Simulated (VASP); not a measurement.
Level of theory: PBE GGA with D3 dispersion (Becke-Johnson damping), VASP's PBE PAW potentials (set 64) (plane waves; VASP).

A VASP calculation is set up with these files.

### INCAR
```
SYSTEM = SnS2, 1 layers
PREC = Normal
ENCUT = 400
EDIFF = 1E-6
NELM = 100
ALGO = Normal
LREAL = .FALSE.
LASPH = .TRUE.
ISMEAR = 0
SIGMA = 0.05
GGA = PE
IVDW = 12
LMAXMIX = 4
LWAVE = .TRUE.
LCHARG = .FALSE.
NELMIN = 4
SYMPREC = 1E-4
LVHAR = .TRUE.
LORBIT = 11
```

File POSCAR:
```
SnS2, 1 layers
1
    3.6630833628    -0.0000000000    -0.0000000000
   -1.8315416814     3.1723235422    -0.0000000000
    0.0000000000     0.0000000000    18.8148749601
S Sn
2 1
Direct
  0.6666670000   0.3333330000   0.4211768530
  0.3333330000   0.6666670000   0.5788231470
  0.0000000000   1.0000000000   0.5000000000
```

**KPOINTS**
```
Automatic mesh
0
gamma
 12 12 1
0 0 0
```

POTCAR, in this order: S Sn (PBE.64 set). Program: vasp_std. Read from the step before: WAVECAR.

Output of the run:

OSZICAR:
```
       N       E                     dE             d eps       ncg     rms          rms(c)
DAV:   1    -0.132429885834E+02   -0.13243E+02   -0.32638E-04   528   0.356E-01    0.971E-04
DAV:   2    -0.132429886531E+02   -0.69744E-07   -0.49091E-08   420   0.211E-03    0.642E-04
DAV:   3    -0.132429886392E+02    0.13900E-07   -0.19772E-08   348   0.137E-03    0.198E-04
DAV:   4    -0.132429886320E+02    0.72184E-08   -0.49698E-09   276   0.653E-04
   1 F= -.13940644E+02 E0= -.13940644E+02  d E =-.748843E-13
```

OUTCAR:
```
------------------------ aborting loop because EDIFF is reached ----------------------------------------
 Edisp (eV)   -0.69766
  FORCE on cell =-STRESS in cart. coord.  units (eV):
  Direction    XX          YY          ZZ          XY          YZ          ZX
  --------------------------------------------------------------------------------------
  Total      -0.06285    -0.06285    -0.00186     0.00000     0.00000    -0.00000
  in kB      -0.46055    -0.46055    -0.01362     0.00000     0.00000    -0.00000
  external pressure =       -0.31 kB  Pullay stress =        0.00 kB
  volume of cell :      218.64
      direct lattice vectors                 reciprocal lattice vectors
     3.663083363  0.000000000  0.000000000     0.272994060  0.157613180  0.000000000
    -1.831541681  3.172323542  0.000000000     0.000000000  0.315226359  0.000000000
     0.000000000  0.000000000 18.814874960     0.000000000  0.000000000  0.053149436
  FREE ENERGIE OF THE ION-ELECTRON SYSTEM (eV)
  ---------------------------------------------------
  free  energy   TOTEN  =       -13.9406440267 eV

  energy  without entropy=      -13.9406440267  energy(sigma->0) =      -13.94064403

 total charge

# of ion       s       p       d       tot
------------------------------------------
    1        1.365   2.334   0.000   3.699
    2        1.365   2.334   0.000   3.699
    3        1.229   1.548   0.390   3.167
--------------------------------------------------
tot          3.958   6.217   0.390  10.565
```
(Selected blocks of OUTCAR.)

File OUTCAR:
```
 val. band max:       -3.5879898870   @ k =   0.1667  -0.0000   0.0000

 cond. band min:      -2.0031789085   @ k =   0.5000   0.0000   0.0000


 Fermi energy:        -3.3455777117

 k-point     1 :       0.0000    0.0000    0.0000
  band No.  band energies     occupation
      1     -17.0022      2.00000
      2     -15.2583      2.00000
      3      -8.5146      2.00000
      4      -4.4539      2.00000
      5      -4.0483      2.00000
      6      -4.0483      2.00000
      7      -3.6757      2.00000
      8      -3.6757      2.00000
      9      -1.1204      0.00000
     10       0.2894      0.00000
     11       1.8990      0.00000
     12       1.8991      0.00000

 k-point     2 :       0.0833    0.0000    0.0000
  band No.  band energies     occupation
      1     -16.9254      2.00000
      2     -15.2076      2.00000
      3      -8.5294      2.00000
      4      -4.6361      2.00000
      5      -4.4092      2.00000
      6      -4.2767      2.00000
      7      -3.9716      2.00000
      8      -3.6056      2.00000
      9      -0.8259      0.00000
     10       0.6906      0.00000
     11       1.7451      0.00000
     12       2.0706      0.00000

 k-point     3 :       0.1667   -0.0000    0.0000
  band No.  band energies     occupation
      1     -16.6997      2.00000
      2     -15.0671      2.00000
      3      -8.6244      2.00000
      4      -5.6719      2.00000
      5      -4.6976      2.00000
      6      -4.6559      2.00000
      7      -4.3218      2.00000
      8      -3.5880      2.00000
      9      -0.6129      0.00000
     10       1.1304      0.00000
     11       2.0920      0.00000
     12       2.4759      0.00000

 k-point     4 :       0.2500    0.0000    0.0000
  band No.  band energies     occupation
      1     -16.3416      2.00000
      2     -14.8742      2.00000
      3      -8.9409      2.00000
      4      -6.6029      2.00000
      5      -5.2877      2.00000
      6      -5.1275      2.00000
...
```

Unless said otherwise, spin-orbit coupling is left out, though it shifts the bands of the heavy elements here.

The cell is a sheet with vacuum, built from SnS2 (1T layered).
